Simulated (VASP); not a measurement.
AlInSb2:

```
CELL_PARAMETERS angstrom
2.18254 1.26009 7.12813
-2.18254 1.26009 7.12813
0.00000 -2.52018 7.12813
ATOMIC_POSITIONS crystal
Al 0.00000 0.00000 0.00000
In 0.50000 0.50000 0.50000
Sb 0.37500 0.37500 0.37500
Sb 0.87500 0.87500 0.87500
```

The cell was built by a generator and needn't be a form met in nature.

| Property | Result |
| --- | --- |
| Program | VASP 6.6.1 |
| Task | relaxation of cell and atoms |
| Functional | PBE |
| Potentials or basis | VASP PAW PBE potentials, release 64 (Al, In_d, Sb) |
| Cutoff | 600 eV |
| k mesh | 6 × 6 × 6 |
| Occupations | fermi-dirac, width 0.02 eV |
| Spin | no spin polarisation |

At the start: pressure 7.4 GPa; volume 29.41 Å³/atom.

**Question.** Where does the relaxation end?

**Answer.** Over 9 steps the energy falls by 102.8 meV/atom and the volume is 33.21 Å³/atom (+12.9 %); space group R3m (No. 160, to 0.05 Å).

Step by step:
```csv
step,energy change (eV),largest force (eV/Å),pressure (GPa),volume (Å³)
1,0.0000,1.1679,7.40,117.62
2,-0.3245,0.2945,-2.39,142.31
3,-0.3828,0.4898,-0.34,134.31
4,-0.4007,0.2836,-0.16,133.58
5,-0.4097,0.1230,0.10,132.62
6,-0.4107,0.0645,-0.04,133.02
7,-0.4107,0.0642,-0.04,133.01
8,-0.4110,0.0229,-0.02,132.90
9,-0.4111,0.0041,0.00,132.85
```

Final structure:
```
CELL_PARAMETERS angstrom
2.27357 1.31264 7.41936
-2.27357 1.31264 7.41936
0.00000 -2.62529 7.41936
ATOMIC_POSITIONS crystal
Al 0.00036 0.00036 0.00036
In 0.49949 0.49949 0.49949
Sb 0.37068 0.37068 0.37068
Sb 0.87947 0.87947 0.87947
```

The PBE cell relaxation behind this (4 atoms in its input) took 13 min (wall time) on one MPI rank of AMD EPYC 9R45 (Zen 5). Command: `mpirun -np 1 vasp_std > vasp.out`. The host was shared with other jobs.
